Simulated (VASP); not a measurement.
# CdAg (Amm2) in VASP: electric field gradients with PBEsol

Aim: the electric field gradients of CdAg with PBEsol.

Program: VASP 6.6.1. These are calculated values, not measurements. Logs are shortened: lines on timing, memory, paths and dates and some standing lists are left out, and cuts for length are marked.

## (1) The cell of the first run

The typed cell holds 2 atoms: a = 3.729 Å, b = 2.299 Å, c = 2.299 Å, α = 59.97°, β = 90.00°, γ = 90.00°.

## (2) Electric field gradients, PBEsol (8.53 Å³/atom)

Contents of INCAR:

```
PREC = Accurate ; ENCUT = 470
EDIFF = 1E-8 ; ISMEAR = -1
SIGMA = 0.05 ; LREAL = False
LASPH = True ; NELM = 120
ALGO = Normal ; ISIF = 2
LWAVE = False ; LCHARG = False
GGA = PS ; LEFG = True
NBANDS = 26 ; GGA_COMPAT = False
```

Contents of KPOINTS:

```
regular mesh
0
Gamma
  8 14 14
```

Contents of POSCAR:

```
CdAg
1.0
    3.7290666496      0.0000000000      0.0000000000
    0.0000000000      1.1490241377      1.9913869654
    0.0000000000     -1.1490241377      1.9913869654
Cd Ag
1 1
Direct
    0.5000000000      0.6665541508      0.6665541508
    0.0000000000      0.3334458492      0.3334458492
```

Potentials or basis: VASP PAW PBE potentials, release 64 (Cd_sv_GW, Ag_sv_GW).

Command:

```
cat potpaw_PBE.64/Cd_sv_GW/POTCAR potpaw_PBE.64/Ag_sv_GW/POTCAR > POTCAR
mpirun -np 1 vasp_std > vasp.out
```

OUTCAR:

```text
PREC = Accurate
   ENCUT = 470
   EDIFF = 1E-8
   ISMEAR = -1
   LREAL = False
   LASPH = True
   NELM = 120
   ISIF = 2
   GGA = PS

 ion  position               nearest neighbor table
   1  0.500  0.667  0.667-   2 2.29   2 2.29   2 2.29   2 2.29   2 2.29   2 2.29
   2  0.000  0.333  0.333-   1 2.29   1 2.29   1 2.29   1 2.29   1 2.29   1 2.29

  LATTYP: Found a base centered orthorhombic cell.
 ALAT       =     2.2980482754
 B/A-ratio  =     1.7331115162
 C/A-ratio  =     1.6227103188

  Lattice vectors:

 A1 = (   0.0000000000,   1.1490241377,  -1.9913869654)
 A2 = (   0.0000000000,   1.1490241377,   1.9913869654)
 A3 = (   3.7290666496,   0.0000000000,   0.0000000000)

Analysis of symmetry for initial positions (statically):
=====================================================================
 Subroutine PRICEL returns:
 Original cell was already a primitive cell.

 Routine SETGRP: Setting up the symmetry group for a
 base centered orthorhombic supercell.

 Subroutine GETGRP returns: Found  4 space group operations
 (whereof  4 operations were pure point group operations)
 out of a pool of  8 trial point group operations.

The static configuration has the point symmetry C_2v.

Analysis of symmetry for dynamics (positions and initial velocities):
=====================================================================
 Subroutine PRICEL returns:
 Original cell was already a primitive cell.

 Routine SETGRP: Setting up the symmetry group for a
 base centered orthorhombic supercell.

 Subroutine GETGRP returns: Found  4 space group operations
 (whereof  4 operations were pure point group operations)
 out of a pool of  8 trial point group operations.

The dynamic configuration has the point symmetry C_2v.

 Subroutine INISYM returns: Found  4 space group operations
 (whereof  4 operations are pure point group operations),
 and found     1 'primitive' translations

----------------------------------------------------------------------------------------

                                     Primitive cell

  volume of cell :      17.0653

  direct lattice vectors                    reciprocal lattice vectors
     3.729066650  0.000000000  0.000000000     0.268163617  0.000000000  0.000000000
     0.000000000  1.149024138  1.991386965     0.000000000  0.435151868  0.251081286
     0.000000000 -1.149024138  1.991386965     0.000000000 -0.435151868  0.251081286

  length of vectors
     3.729066650  2.299103850  2.299103850     0.268163617  0.502393233  0.502393233

  position of ions in fractional coordinates (direct lattice)
     0.500000000  0.666554151  0.666554151
     0.000000000  0.333445849  0.333445849

  ion indices of the primitive-cell ions
   primitive index   ion index
                 1           1
                 2           2

----------------------------------------------------------------------------------------

 KPOINTS: regular mesh

Automatic generation of k-mesh.
 Grid dimensions read from file:
 generate k-points for:    8   14   14

 Generating k-lattice:

  Cartesian coordinates                     Fractional coordinates (reciprocal lattice)
     0.033520452  0.000000000  0.000000000     0.125000000  0.000000000  0.000000000
     0.000000000  0.031082276  0.017934378     0.000000000  0.071428571  0.000000000
     0.000000000 -0.031082276  0.017934378     0.000000000  0.000000000  0.071428571

  Length of vectors
     0.033520452  0.035885231  0.035885231

  Shift w.r.t. Gamma in fractional coordinates (k-lattice)
     0.000000000  0.000000000  0.000000000

 Subroutine IBZKPT returns following result:
 ===========================================

 Found    285 irreducible k-points:

 Following reciprocal coordinates:
            Coordinates               Weight
  0.000000  0.000000  0.000000      1.000000
  0.125000  0.000000  0.000000      2.000000
  0.250000  0.000000  0.000000      2.000000
  0.375000  0.000000  0.000000      2.000000
  0.500000  0.000000  0.000000      1.000000
  0.000000  0.071429 -0.000000      4.000000
[... 16 lines left out ...]
  0.250000  0.285714  0.000000      8.000000
  0.375000  0.285714  0.000000      8.000000
 [... further k-points ...]
   k-points           NKPTS =    285   k-points in BZ     NKDIM =    285   number of bands    NBANDS=     26
   number of dos      NEDOS =    301   number of ions     NIONS =      2
   total plane-waves  NPLWV =   7168
   dimension x,y,z NGX =    28 NGY =   16 NGZ =   16
   dimension x,y,z NGXF=    56 NGYF=   32 NGZF=   32
   ions per type =               1   1
   NGX,Y,Z   is equivalent  to a cutoff of  12.48, 11.57, 11.57 a.u.
   NGXF,Y,Z  is equivalent  to a cutoff of  24.97, 23.14, 23.14 a.u.
 SYSTEM =  unknown system
   PREC   = accura    normal or accurate (medium, high low for compatibility)
   ISTART =      0    job   : 0-new  1-cont  2-samecut
   ICHARG =      2    charge: 1-file 2-atom 10-const
   ISPIN  =      1    spin polarized calculation?
   LNONCOLLINEAR =      F non collinear calculations
   LSORBIT =      F    spin-orbit coupling
   LASPH  =      T    aspherical Exc in radial PAW
   ENCUT  =  470.0 eV  34.54 Ry    5.88 a.u.   6.59  4.06  4.06*2*pi/ulx,y,z
   NELM   =    120;   NELMIN=  2; NELMDL= -5     # of ELM steps
   EDIFF  = 0.1E-07   stopping-criterion for ELM
   LREAL  =      F    real-space projection
   EDIFFG = 0.1E-06   stopping-criterion for IOM
   NSW    =      0    number of steps for IOM
   IBRION =     -1    ionic relax: 0-MD 1-quasi-New 2-CG
   NFREE  =      0    steps in history (QN), initial steepest desc. (CG)
   ISIF   =      2    stress and relaxation
   ISYM   =      2    0-nonsym 1-usesym 2-fastsym
   POTIM  = 0.5000    time-step for ionic-motion
   TEBEG  =    0.0;   TEEND  =   0.0 temperature during run
   PSTRESS=    0.0 pullay stress
   NELECT =      39.0000    total number of electrons
   NUPDOWN=      -1.0000    fix difference up-down
   EMIN   =  10.00;   EMAX   =-10.00  energy-range for DOS
   EFERMI =   0.00;   METHOD = LEGACY
   ISMEAR =    -1;   SIGMA  =   0.05  broadening in eV -4-tet -1-fermi 0-gaus
   EFERMI_NEDOS =   21; number of points for ismear=-14 and -15
   IALGO  =     38    algorithm
   IMIX   =      4    mixing-type and parameters
     AMIX     =   0.40;   BMIX     =  1.00
     AMIX_MAG =   1.60;   BMIX_MAG =  1.00
  volume/ion in A,a.u.               =       8.53        57.58
  Fermi-wavevector in a.u.,A,eV,Ry     =   2.156377  4.074962 63.266578  4.649962
  Thomas-Fermi vector in A             =   3.131239
   LORBIT       =      0    0 simple, 1 ext, 2 COOP (PROOUT), +10 PAW based schemes
   GGA     = PS    functional components
   LHFCALC =     F    Hartree Fock is set to
   AEXX    =    0.0000 exact exchange contribution
   IVDW    =     0    specifies the selected vdW correction
   LEPSILON=     F    determine dielectric tensor
   LRPA    =     F    only Hartree local field effects (RPA)
 non-spin polarized calculation
  energy-cutoff  :      470.00
  volume of cell :       17.07
 maximum number of plane-waves:       412
 NGX is ok and might be reduce to    28
   NGX = 13   NGY =  9   NGZ =  9

 number of electron      39.0000003 magnetization

 Free energy of the ion-electron system (eV)
  ---------------------------------------------------
  ext. energy  EPLUGINS =         0.00000000
  ---------------------------------------------------
  free energy    TOTEN  =        12.69448783 eV

  energy without entropy =       12.69714876  energy(sigma->0) =       12.69581829

 E-fermi :  22.8182     XC(G=0): -17.7045

 val. band max:       22.8154129559   @ k =   0.1250   0.5000  -0.0000
 cond. band min:      22.8931760113   @ k =   0.5000  -0.4286   0.4286
 fundamental gap:      0.0777630554
 Fermi energy:        22.8181978212

 k-point     1 :       0.0000    0.0000    0.0000
  band No.  band energies     occupation
      1     -84.6938      2.00000
      2     -74.1240      2.00000
      3     -45.9600      2.00000
      4     -45.3608      2.00000
      5     -45.3599      2.00000
      6     -37.8299      2.00000
[... 18 lines left out ...]
     25      44.9585      0.00000
     26      45.2757      0.00000
[... 644 lines left out ...]
      4     -45.8083      2.00000
      5     -45.5166      2.00000
      6     -37.8400      2.00000
[... 18 lines left out ...]
     25      40.0950      0.00000
     26      41.3950      0.00000

 [... further k-points ...]

------------------------ aborting loop because EDIFF is reached ----------------------------------------

  FORCE on cell =-STRESS in cart. coord.  units (eV):
  Direction    XX          YY          ZZ          XY          YZ          ZX
  --------------------------------------------------------------------------------------
  -------------------------------------------------------------------------------------
  Total       58.1985993     58.2582437     58.2162031      0.0000000      0.0000000      0.0000000
  in kB     5463.9681728   5469.5678886   5465.6209047      0.0000000      0.0000000      0.0000000
  external PRESSURE =    5466.3856554 kB  Pullay stress =       0.0000000 kB

 VOLUME and BASIS-vectors are now :
 -----------------------------------------------------------------------------
  energy-cutoff  :      470.00
  volume of cell :       17.07
      direct lattice vectors                 reciprocal lattice vectors
     3.729066650  0.000000000  0.000000000     0.268163617  0.000000000  0.000000000
     0.000000000  1.149024138  1.991386965     0.000000000  0.435151868  0.251081286
     0.000000000 -1.149024138  1.991386965     0.000000000 -0.435151868  0.251081286

 POSITION                                       TOTAL-FORCE (eV/Angst)
 -----------------------------------------------------------------------------------
      1.86453      0.00000      2.65473         0.000000      0.000000      0.000299
      0.00000      0.00000      1.32804         0.000000      0.000000     -0.000299
 -----------------------------------------------------------------------------------
    total drift:                                0.000000      0.000000     -0.000034

  FREE ENERGIE OF THE ION-ELECTRON SYSTEM (eV)
  ---------------------------------------------------
  free  energy   TOTEN  =        12.6944878266 eV

  energy  without entropy=       12.6971487605  energy(sigma->0) =       12.69581829

 Electric field gradients (V/A^2)
---------------------------------------------------------------------
 ion       V_xx      V_yy      V_zz      V_xy      V_xz      V_yz
---------------------------------------------------------------------
   1     -38.277    18.981    19.296     0.000    -0.000    -0.000
   2      47.433   -23.755   -23.677     0.000     0.000     0.000
---------------------------------------------------------------------

 Electric field gradients after diagonalization (V/A^2)
 (convention: |V_zz| > |V_xx| > |V_yy|)
----------------------------------------------------------------------
 ion       V_xx      V_yy      V_zz     asymmetry (V_yy - V_xx)/ V_zz
----------------------------------------------------------------------
   1      19.296    18.981   -38.277       0.008
   2     -23.755   -23.677    47.433       0.002
----------------------------------------------------------------------

           NMR quadrupolar parameters

 Cq : quadrupolar parameter    Cq=e*Q*V_zz/h
 eta: asymmetry parameters     (V_yy - V_xx)/ V_zz
 Q  : nuclear electric quadrupole moment in mb (millibarn)
----------------------------------------------------------------------
 ion       Cq(MHz)       eta       Q (mb)
----------------------------------------------------------------------
   1      -0.093       0.008       1.000
   2       0.115       0.002       1.000
----------------------------------------------------------------------
```

It took 1.7 min on 1 thread of Intel Xeon Platinum 8259CL at 2.50GHz (Skylake/Cascade Lake), shared host; peak memory 0.26 GiB.

What came out:

* Free energy: 12.6945 eV
* Pressure: 546.6 GPa
* Band gap on the k mesh: zero (an odd number of electrons rules out a gap without spin polarisation)
* Largest electric field gradient by atom: Cd -38.3; Ag +47.4 V/Å²

Stress tensor (GPa, compression positive):
```
546.40   0.00   0.00
  0.00 546.96   0.00
  0.00   0.00 546.56
```

Levels at points of the mesh, in eV from the Fermi level:
```tsv
k point	band 16	band 17	band 18	band 19	band 20	band 21	band 22	band 23	band 24	band 25
(0.00, 0.00, 0.00)	-10.77	-10.76	-7.37	-7.37	-6.04	5.43	11.67	14.44	15.55	22.14
(0.50, 0.00, 0.00)	-11.72	-9.84	-9.82	-7.50	-7.49	10.41	11.49	14.78	16.01	20.06
(0.00, 0.50, 0.00)	-10.49	-7.12	-5.22	-3.39	0.30	7.47	7.60	10.22	10.39	12.90
(0.50, 0.50, 0.00)	-9.04	-7.59	-5.21	-4.39	-2.55	5.44	7.40	13.53	13.73	15.25
(0.00, 0.50, 0.50)	-10.49	-7.12	-5.23	-3.39	0.28	7.47	7.61	10.24	10.39	12.87
(0.50, 0.50, 0.50)	-9.04	-7.58	-5.21	-4.41	-2.57	5.43	7.39	13.52	13.72	15.27
```

Electric field gradients, principal values (V/Å²):
```tsv
atom	least	middle	greatest (by size)
1 Cd	18.981	19.296	-38.277
2 Ag	-23.677	-23.755	47.433
```

Caveat: the cell stands under pressure; without QUAD_EFG the Cq values of the log hold for a quadrupole moment of 1 mb, not for the nuclei; the PAW data sets were made with another functional, which shifts forces and pressure a little.

The gap in the log of VASP goes by the Fermi energy; the results here count the filled bands.